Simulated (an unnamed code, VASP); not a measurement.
# Cross-check of CuF between VASP and the unnamed code

One calculation is typed for both programs; each brings its own data sets. How far apart do they land? The cell is generated by rule, not measured, and may not be a known phase. The cell is taken from a series of runs on this material, whose earlier steps may have relaxed, scaled, displaced or heated it; both programs get it as it stands.

Main program and level: unnamed code; plane waves, with VASP 6.6.1 beside it; PBEsol.

The structure was built from a prototype and need not be the compound's stable phase.

## (1) Set-up

The structure is monoclinic, space group Cm (No. 8). Conventional cell: a = 4.769 Å, b = 2.753 Å, c = 6.752 Å, α = 90.00°, β = 90.00°, γ = 90.00°. Cu has 4 F at 1.90 to 2.21 Å nearest. Nearest to Cu lie 4 F at 1.90 to 2.19 Å. Nearest to F lie 4 Cu at 1.90 to 2.19 Å. Nearest to F lie 4 Cu at 1.90 to 2.21 Å. Farther neighbours and most contacts between anions are not listed.

## (2) the unnamed code: single point, PBEsol, pair 1

The unnamed code runs on its default PAW (the set named soft_2) files.

A single point takes one fixed geometry, so differences don't come from the geometry; what else differs is listed under the comparison.

Contents of input.yaml:

```yaml
crystal:
  lattice:
    - [2.7533824351, -2.4657e-06, 0.0]
    - [-1.3766890822, 2.384500368, 0.0]
    - [0.0, 0.0, 6.7521585394]
  atoms:
    - { symbol: Cu, position: [0.3308257134, 0.6616514269, 0.047034047] }
    - { symbol: Cu, position: [0.6641590468, 0.3283180935, 0.547034047] }
    - { symbol: F, position: [0.341720839, 0.683441678, 0.327965953] }
    - { symbol: F, position: [0.6750541723, 0.3501083447, 0.827965953] }
kpoints:
  mp_grid: { grid: [15, 15, 6] }
hamiltonian:
  xc: pbesol
scf:
  occupations: { method: methfessel_paxton, width: 0.15 }
output:
  forces: true
  stress: true
  eigenvalues: true
```

Run with:

```
> dft run input.yaml --threads 4 --pin off --max-ram 7168MiB --backend cpu --events-out ev --progress --plain --runs-dir out
```

Numbers of over 12 decimals in the logs are rounded to 6 here.

The log of the run:

```text
Engine: dft, aarch64-unknown-linux-gnu
Pseudopotentials: kind: paw
Pseudopotential: Cu, paw, valence charge 19, recommended cutoff 420 eV (normal), Cu.paw
Pseudopotential: F, paw, valence charge 7, recommended cutoff 420 eV (normal), F.paw
Functional definition: PBEsol
  exchange = pbesol_x
  correlation = pbesol_c
Crystal: 4 atoms, lattice volume = 44.331 Å³
Basis set: ecut = 420 eV, 857 PW (Γ), exchange–correlation on 40×40×96 points (8 copies of the dense FFT grid, shifted against one another)
Bands: 32, of which v1, the nominal top of the filled ones, is band 26 counted from 1 (25 counted from 0)
Symmetry: 2 space group operations
Space group: Cm (ITA 8), of the structure as read, at distance tolerance 3.5e-5 Å
k-points: 368 of 1350 (time reversal used)
Non-local potential: Cu, projectors of the file, l = 0: 3, l = 1: 2, l = 2: 3, l = 3: 1
Non-local potential: F, projectors of the file, l = 0: 2, l = 1: 2, l = 2: 1
PAW form: soft (Blöchl's): semilocal exchange-correlation on the pseudo side does not see the compensation charge
PAW frozen core: Cu, regenerated for the run's functional, and the local potential with it (the file was generated under x = pbe(κ = 0.804, μ = 0.219515), c = pbe(β = 0.066725))
PAW frozen core: F, regenerated for the run's functional, and the local potential with it (the file was generated under x = pbe(κ = 0.804, μ = 0.219515), c = pbe(β = 0.066725))
PAW one-centre angular grid: Cu, 590 points (default); XC on 64 Gauss nodes
PAW one-centre angular grid: F, 110 points (default); XC on 64 Gauss nodes
Initial density: superposition of atomic densities (neutral atoms: chi_scale 0, normalization atom), corrected by the library's trained network
Initial wavefunctions: pseudopotential atomic-orbital guess
Functional: x = pbesol(κ = 0.804, μ = 0.123457), c = pbesol(β = 0.046)
SCF iter   1: F=—  HF=-14776.290589 eV  |F-HF|=—  |Δ(HF+E_count)|=         —  Δρ=2.26e-2  dr2=1.44e-1  ethr=1.77e-3  ⟨swp⟩=5.0  Hψ=41293  notcnv=0
preconditioner: auto → LDOS  [metal: Δε(μ)=0.062 eV  Ē_g=13.261 eV  σ=0.150 eV  W_gap=0.34  n_scr=24 (ndim 8)  ℏωp=33.5 eV  f_vac=0.036  D(μ)=1.15/eV (n_scr^D=4)  β→1.0]
SCF iter   2: F=—  HF=-14776.442016 eV  |F-HF|=—  |Δ(HF+E_count)|=   1.51e-1  S|Δr|=    0.00e0  Δρ=5.26e-2  dr2=6.74e-1  ethr=2.77e-4  ⟨swp⟩=2.0  Hψ=25874  notcnv=0  defer=622  recentre
SCF iter   3: F=—  HF=-14776.251178 eV  |F-HF|=—  |Δ(HF+E_count)|=   1.91e-1  S|Δr|=    0.00e0  Δρ=4.76e-3  dr2=6.41e-3  ethr=2.77e-4  ⟨swp⟩=2.0  Hψ=22308  notcnv=0  defer=622
SCF iter   4: F=—  HF=-14776.249349 eV  |F-HF|=—  |Δ(HF+E_count)|=   1.83e-3  S|Δr|=    0.00e0  Δρ=1.17e-3  dr2=4.41e-4  ethr=1.23e-5  ⟨swp⟩=2.0  Hψ=18400  notcnv=0  defer=576
SCF iter   5: F=—  HF=-14776.249310 eV  |F-HF|=—  |Δ(HF+E_count)|=   3.94e-5  S|Δr|=    0.00e0  Δρ=2.01e-4  dr2=7.24e-6  ethr=8.47e-7  ⟨swp⟩=2.1  Hψ=14352  notcnv=0  defer=576
SCF iter   6: F=—  HF=-14776.249182 eV  |F-HF|=—  |Δ(HF+E_count)|=   1.27e-4  S|Δr|=    0.00e0  Δρ=4.04e-5  dr2=3.81e-7  ethr=1.39e-8  ⟨swp⟩=2.0  Hψ=17142  notcnv=0  defer=567
SCF iter   7: F=—  HF=-14776.249182 eV  |F-HF|=—  |Δ(HF+E_count)|=   1.18e-8  S|Δr|=    0.00e0  Δρ=2.73e-5  dr2=1.96e-7  ethr=1.92e-10  ⟨swp⟩=8.2  Hψ=53337  notcnv=0
SCF iter   8: F=-14776.249182 eV  HF=-14776.249182 eV  |F-HF|=9.38e-9  |Δ(HF+E_count)|=   5.25e-8  S|Δr|=    0.00e0  Δρ=6.18e-6  dr2=1.04e-8  ethr=1.92e-10  ⟨swp⟩=3.0  Hψ=40061  notcnv=0
SCF 1 converged in 8 iterations: F = -14776.249182 eV  dr2 = 1.04e-8
  greatest PAW one-centre occupation: 1.000 electrons in one spin orbital (limit 2), on the Cu atom at site 0 (counted from 0), in its partial waves of l = 0
SCF converged after 8 iterations
Stability not checked: this state was not tested for a lower state beside it, because cold or Methfessel-Paxton smearing, or corrected tetrahedra, fill the levels in a way that the test cannot read (fill_not_monotonic; see scf.lower_state_search)
Free energy (F): -14776.249182 eV
Harris-Foulkes:  -14776.249182 eV  (|F-HF|=9.38e-9)
Internal energy: -14776.258742 eV  (E = F + TS)
E sigma→0 (E₀):  -14776.251572 eV
Entropy (-TS):   0.009560 eV (2.390 meV/atom)
Fermi energy:    9.997867 eV
Step filling:    the computed levels leave a gap of 0.0798 eV = 0.5 smearing widths at the electron count; against every level under it full and every level over it empty, smearing changes F+E_penalty+E_count by +4.400 meV and its σ→0 estimate by +2.010 meV
--- Per-component energies (eV) ---
  E_band       = -930.539733
  E_kinetic    = 1009.658122
  E_local      = -10379.208934  (includes V_loc(G=0)·N_el)
  E_nonlocal   = 959.653750
  E_hartree    = 4488.479056
  E_xc         = -329.330680
  E_vxc        = -425.788229  (∫ρ·V_xc dr)
  E_paw        = -3662.463157  (= ΣΔE_a)
  E_vpaw       = -1071.811383  (= ΣTr[D̂ρ^β])
  E_aug_tail   = 0.004383  (compensation charges beyond the density's cutoff)
  E_ewald      = -6863.548573
  E_core_change = 0.497290  (= ΣΔE_core)
  E_smearing   = 0.009560  (= −TS)
  E_closure    = -0.000000  (closes the sum)
  Σ components = -14776.249182   (vs F -14776.249182, Δ=0.00e0)
--- Forces (eV/Å), atoms counted from 1 ---
  atom   1  Cu    -0.00000000    -0.00428139     0.00863045
  atom   2  Cu    -0.00000001    -0.01203153     0.00897805
  atom   3  F      0.00000001     0.00833351    -0.00869613
  atom   4  F      0.00000001     0.00797638    -0.00887973
  max |Σ_I F_I| component: 3.26e-5 eV/Å
--- Stress (GPa, compression-positive) ---
        0.035149      -0.000000      -0.000000
       -0.000000       0.030570      -0.248366
       -0.000000      -0.248367      -0.049097
  P = ⅓ Tr σ = 0.0055 GPa (0.055 kbar)
--- Band table (eV; the first three rows and the last of 368) ---
  k-point 0: bands = [... 22 lower, 9.0628, 9.0638, 9.6025, 9.6097, 10.0323, 13.2003, 15.7813, 21.5626, ... 2 higher]
  k-point 1: bands = [... 22 lower, 9.1066, 9.1068, 9.5713, 9.5788, 10.1495, 12.7641, 16.2747, 20.8566, ... 2 higher]
  k-point 2: bands = [... 22 lower, 9.2115, 9.2131, 9.4876, 9.4942, 10.5158, 11.9370, 17.2892, 19.6701, ... 2 higher]
  k-point 367: bands = [... 22 lower, 9.2205, 9.5307, 9.7328, 9.8901, 13.1786, 14.1225, 19.4949, 19.7459, ... 2 higher]
```

The job ended after 12 s (4 threads of Arm Neoverse V2, shared host).

The column dr2 measures how far the density is from self-consistency, as an energy; F and HF (Harris–Foulkes) agree once it is small.

The run ends at a pressure of 0.01 GPa, with forces up to 0.015 eV/Å.

## (3) VASP: single point, PBEsol, pair 1

The same cell, functional, mesh and smearing now go to VASP, with its own data sets.

Lines of VASP's logs that name or quote its potential files are left out.

Contents of INCAR:

```
SYSTEM = CuF
PREC = Accurate
ENCUT = 600
EDIFF = 1E-06
NELM = 120
ISMEAR = 1
SIGMA = 0.15
LREAL = .FALSE.
ALGO = Normal
GGA = PS
NBANDS = 24
LASPH = .TRUE.
LORBIT = 11
LWAVE = .FALSE.
LCHARG = .FALSE.
ISIF = 2
GGA_COMPAT = .FALSE.
KPAR = 2
```

Contents of POSCAR:

```
CuF
1.0
    2.7533824351     -0.0000024657      0.0000000000
   -1.3766890822      2.3845003680      0.0000000000
    0.0000000000      0.0000000000      6.7521585394
Cu F
2 2
Direct
    0.3308257134      0.6616514269      0.0470340470
    0.6641590467      0.3283180935      0.5470340470
    0.3417208390      0.6834416780      0.3279659530
    0.6750541723      0.3501083447      0.8279659530
```

Contents of KPOINTS:

```
Automatic mesh
0
Gamma
15 15 6
0 0 0
```

The projector-augmented-wave data sets are Cu and F (PBE family, release 64).

Run with:

```
> mpirun -np 2 vasp_std
```

The log of the run:

```text
[banner, memory and clock lines left out]
running    2 mpi-ranks, on    1 nodes
 distrk:  each k-point on    1 cores,    2 groups
 distr:  one band on    1 cores,    1 groups

 POSCAR found type information on POSCAR CuF
 POSCAR found :  2 types and       4 ions
|                                                                             |
|               ----> ADVICE to this user running VASP <----                  |
|                                                                             |
|     You enforced a specific xc type in the INCAR file but a different       |
|     [... a line on the potential file left out ...]
|     I HOPE YOU KNOW WHAT YOU ARE DOING!                                     |
|                                                                             |

 LDA part: xc-table for (Slater+PW92), standard interpolation
 POSCAR, INCAR and KPOINTS ok, starting setup
 FFT: planning ... GRIDC
 FFT: planning ... GRID_SOFT
 FFT: planning ... GRID
 WAVECAR not read
 entering main loop
       N       E                     dE             d eps       ncg     rms          rms(c)
DAV:   1     0.366765554335E+03    0.36677E+03   -0.19635E+04 18216   0.264E+03
DAV:   2     0.282432292346E+02   -0.33852E+03   -0.31945E+03 17928   0.465E+02
DAV:   3    -0.170041277010E+02   -0.45247E+02   -0.43897E+02 23200   0.192E+02
DAV:   4    -0.182090843383E+02   -0.12050E+01   -0.12032E+01 21288   0.327E+01
DAV:   5    -0.182270758841E+02   -0.17992E-01   -0.17990E-01 23568   0.352E+00    0.107E+01
DAV:   6    -0.172084801525E+02    0.10186E+01   -0.17510E+01 26168   0.939E+01    0.798E+00
DAV:   7    -0.160373585037E+02    0.11711E+01   -0.43974E+00 23248   0.661E+01    0.204E+00
DAV:   8    -0.160361291834E+02    0.12293E-02   -0.41648E-01 26784   0.585E+00    0.893E-01
DAV:   9    -0.160205969381E+02    0.15532E-01   -0.23596E-02 24272   0.267E+00    0.274E-01
DAV:  10    -0.160198708547E+02    0.72608E-03   -0.96901E-03 27792   0.192E+00    0.119E-01
DAV:  11    -0.160197032785E+02    0.16758E-03   -0.73459E-04 26528   0.670E-01    0.295E-02
DAV:  12    -0.160197118969E+02   -0.86183E-05   -0.14261E-04 27848   0.355E-01    0.205E-02
DAV:  13    -0.160197082956E+02    0.36013E-05   -0.26167E-05 28384   0.154E-01    0.514E-03
DAV:  14    -0.160197083107E+02   -0.15140E-07   -0.23222E-06 14720   0.245E-02
   1 F= -.16019708E+02 E0= -.16022895E+02  d E =0.956136E-02
```

From OUTCAR (step 3):

```text
ion  position               nearest neighbor table
   1  0.331  0.662  0.047-   3 1.90   4 2.15   4 2.15   4 2.21
   2  0.664  0.328  0.547-   4 1.90   3 2.13   3 2.19   3 2.19
   3  0.342  0.683  0.328-   1 1.90   2 2.13   2 2.19   2 2.19
   4  0.675  0.350  0.828-   2 1.90   1 2.15   1 2.15   1 2.21

  LATTYP: Found a hexagonal cell.
 ALAT       =     2.7533824351
 C/A-ratio  =     2.4523140895

 Subroutine GETGRP returns: Found  2 space group operations
 (whereof  2 operations were pure point group operations)

The static configuration has the point symmetry C_1h.

 Found    368 irreducible k-points:

   k-points           NKPTS =    368   k-points in BZ     NKDIM =    368   number of bands    NBANDS=     24

   dimension x,y,z NGX =    24 NGY =   24 NGZ =   54
   dimension x,y,z NGXF=    48 NGYF=   48 NGZF=  108

   ENCUT  =  600.0 eV  44.10 Ry    6.64 a.u.   5.50  5.50 13.49*2*pi/ulx,y,z

   NELECT =      36.0000    total number of electrons

 k-points in reciprocal lattice and weights: Automatic mesh
   0.00000000  0.00000000  0.00000000       0.001
   0.06666667 -0.00000000  0.00000000       0.003
  -0.00000000  0.06666667  0.00000000       0.001
   0.13333333 -0.00000000  0.00000000       0.003
  -0.00000000  0.13333333  0.00000000       0.001
   0.20000000 -0.00000000  0.00000000       0.003
   0.00000000  0.20000000  0.00000000       0.001
   0.26666667 -0.00000000  0.00000000       0.003
  -0.00000000  0.26666667  0.00000000       0.001
[...]
0.40000000  0.33333333  0.50000000       0.003
   0.33333333  0.33333333  0.50000000       0.001

 average (electrostatic) potential at core
       1 -65.6703       2 -65.6705       3 -75.9556       4 -75.9555

 E-fermi :   3.9811

 k-point     1 :       0.0000    0.0000    0.0000
  band No.  band energies     occupation
    ...
     15       3.0462      2.00000
     16       3.0472      2.00000
     17       3.5872      2.00129
     18       3.5944      2.00162
     19       4.0194      0.58302
     20       7.1977      0.00000
     21       9.7745      0.00000
     22      15.5665      0.00000
     23      17.7184      0.00000
     24      24.2179      0.00000

 k-point     2 :       0.0667   -0.0000    0.0000
  band No.  band energies     occupation
    ...
     14       2.7027      2.00000
     15       3.0145      2.00000
     16       3.0413      2.00000
     17       3.5253      2.00015
     18       3.6017      2.00203
     19       4.1385     -0.05905
     20       7.2196      0.00000
     21      10.0012      0.00000
     22      15.6476      0.00000
     23      17.8002      0.00000
    ...

 k-point     3 :      -0.0000    0.0667    0.0000
  band No.  band energies     occupation
    ...
     14       2.7043      2.00000
     15       3.0156      2.00000
     16       3.0408      2.00000
     17       3.5230      2.00014
     18       3.6047      2.00222
     19       4.1380     -0.05856
     20       7.2194      0.00000
     21      10.0013      0.00000
     22      15.6476      0.00000
     23      17.8001      0.00000
    ...

  Total       -0.0029146     -0.0026371      0.1932564      0.0000000     -0.0488053     -0.0000000
  in kB       -0.1053367     -0.0953091      6.9845441      0.0000000     -1.7638879     -0.0000016
  external PRESSURE =       2.2612994 kB  Pullay stress =       0.0000000 kB

  energy-cutoff  :      600.00
  volume of cell :       44.33
      direct lattice vectors                 reciprocal lattice vectors
     2.753382435 -0.000002466  0.000000000     0.363189837  0.209687316  0.000000000
    -1.376689082  2.384500368  0.000000000     0.000000376  0.419375283  0.000000000
     0.000000000  0.000000000  6.752158539     0.000000000  0.000000000  0.148100788

 POSITION                                       TOTAL-FORCE (eV/Angst)
 -----------------------------------------------------------------------------------
      0.00000      1.57771      0.31758        -0.000000     -0.002894     -0.047181
      1.37669      0.78287      3.69366        -0.000000     -0.009845     -0.046558
      0.00000      1.62967      2.21448         0.000000      0.006197      0.047211
      1.37669      0.83483      5.59056         0.000000      0.006542      0.046528
 -----------------------------------------------------------------------------------
    total drift:                               -0.000004      0.000320     -0.002394

  FREE ENERGIE OF THE ION-ELECTRON SYSTEM (eV)
  ---------------------------------------------------
  free  energy   TOTEN  =       -16.0197083107 eV

  energy  without entropy=      -16.0292696757  energy(sigma->0) =      -16.02289543

 total charge
# of ion       s       p       d       tot
------------------------------------------
    1        0.295   0.244   9.296   9.836
    2        0.295   0.244   9.296   9.836
    3        1.734   4.307   0.000   6.041
    4        1.734   4.307   0.000   6.041
--------------------------------------------------
tot          4.058   9.103  18.592  31.754

[... 3 further parts left out ...]
```

This run has no spin polarisation, so a moment on Cu, if there is one, isn't seen. The gap is under twice the smearing width, so the edge states are partly filled and the run can't tell a small gap from a semimetal. Methfessel-Paxton smearing is not meant for a cell with a gap.

## (4) Differences

Known differences besides the potentials themselves: the data sets hold 52 valence electrons in the unnamed code (on its default PAW (the set named soft_2) files) and 36 in VASP; the cutoff is 420 eV in the unnamed code and 600 eV in VASP; the unnamed code makes its cores anew for this functional, VASP keeps those of its PBE data sets. Total energies have different zeros and are not compared.

The two programs side by side:

```
      quantity  unnamed  VASP  difference
pressure (GPa)    0.01  0.23       -0.22
```

Forces (eV/Å; atoms numbered as in POSCAR):

```
atom       unnamed x, y, z           VASP x, y, z
 Cu1  0.000, -0.004, 0.009  0.000, -0.003, -0.047
 Cu2  0.000, -0.012, 0.009  0.000, -0.010, -0.047
  F3  0.000, 0.008, -0.009    0.000, 0.006, 0.047
  F4  0.000, 0.008, -0.009    0.000, 0.007, 0.047
```

The forces differ by 32 meV/Å r.m.s., where the r.m.s. force is 0.007 eV/Å in the unnamed code and 0.027 eV/Å in VASP: the atoms lie near their places of rest in the unnamed code, so a percentage would say little (all taken over all components).

## (5) What the set-up changes

Further runs change the set-up of one program: the unnamed code's method, potentials or start, or VASP's data sets, cutoff or form of LDA. The table gives the unnamed code less VASP for each quantity, since a change that brings one quantity closer may part another.

```
                                                          run  r.m.s. force difference (meV/Å)  pressure (GPa)
                                                     as above                               32           -0.22
VASP with the data sets Cu_sv_GW and F and a cutoff of 700 eV                              8.3             2.7
```

## (6) VASP: single point, PBEsol, pair 2

A single point takes one fixed geometry, so differences don't come from the geometry; what else differs is listed under the comparison.

INCAR is that of step 3.

Contents of POSCAR:

```
CuF
1.0
    2.7533824351     -0.0000024657      0.0000000000
   -1.3766890822      2.3845003680      0.0000000000
    0.0000000000      0.0000000000      6.7521585394
Cu F
2 2
Direct
    0.3195414239      0.6390828478      0.0470340470
    0.6528747572      0.3057495144      0.5470340470
    0.3794646145      0.7589292290      0.3279659530
    0.7127979478      0.4255958956      0.8279659530
```

KPOINTS is that of step 3.

Run with:

```
> mpirun -np 2 vasp_std
```

The log of the run:

```text
[banner, memory and clock lines left out]
running    2 mpi-ranks, on    1 nodes
[...]
[... a notice as in an earlier step ...]

 LDA part: xc-table for (Slater+PW92), standard interpolation
 POSCAR, INCAR and KPOINTS ok, starting setup
[...]
entering main loop
       N       E                     dE             d eps       ncg     rms          rms(c)
DAV:   1     0.366322746203E+03    0.36632E+03   -0.19636E+04 18264   0.264E+03
DAV:   2     0.277345870934E+02   -0.33859E+03   -0.31939E+03 18032   0.464E+02
DAV:   3    -0.170867985092E+02   -0.44821E+02   -0.43437E+02 23040   0.191E+02
DAV:   4    -0.182773322531E+02   -0.11905E+01   -0.11885E+01 21440   0.325E+01
[...]
DAV:  12    -0.160188321268E+02    0.82103E-04   -0.43469E-04 25736   0.533E-01    0.229E-02
DAV:  13    -0.160188324076E+02   -0.28080E-06   -0.83674E-05 26328   0.132E-01    0.648E-03
DAV:  14    -0.160188321493E+02    0.25833E-06   -0.58841E-06 22792   0.472E-02
   1 F= -.16018832E+02 E0= -.16021000E+02  d E =0.650317E-02
```

Parts of OUTCAR (step 6):

```text
  Total        0.2055099      0.2486163     -0.0609836      0.0000000     -0.2049981     -0.0000002
  in kB        7.4274035      8.9853252     -2.2040299      0.0000014     -7.4089061     -0.0000066
  external PRESSURE =       4.7362329 kB  Pullay stress =       0.0000000 kB

 POSITION                                       TOTAL-FORCE (eV/Angst)
 -----------------------------------------------------------------------------------
      0.00000      1.52389      0.31758         0.000000      0.084393      0.187271
      1.37669      0.72906      3.69366         0.000000      0.005739      0.296137
      0.00000      1.80967      2.21448        -0.000000     -0.075173     -0.267125
      1.37669      1.01483      5.59056        -0.000000     -0.014960     -0.216283
 -----------------------------------------------------------------------------------
    total drift:                                0.000001     -0.000300     -0.000703

  FREE ENERGIE OF THE ION-ELECTRON SYSTEM (eV)
  ---------------------------------------------------
  free  energy   TOTEN  =       -16.0188321493 eV

  energy  without entropy=      -16.0253353148  energy(sigma->0) =      -16.02099987

[... 2 parts as in an earlier step ...]

[... 1 further part left out ...]
[key lines of the parts left out:]
E-fermi :   4.0166
```

Oxides and halides of Cu are often magnetic insulators, and a metal at this level, without U or exact exchange, may be an artefact.

(Part 1 of 2 ends here.)

[Lines on the potential files, build, host, timing and source positions are cut from VASP's logs without a mark.]

[Logs are printed without paths, hosts, clocks, repeated set-up lines and the standing remarks that a program may print on its own settings, such as how far it seeks lower states.]

[Hosts, paths, dates, database ids (printed as entryN), source tags and the programs' standing remarks are cut or masked in the printed files.]

[VASP runs that did not converge can be left out without a line of their own.]
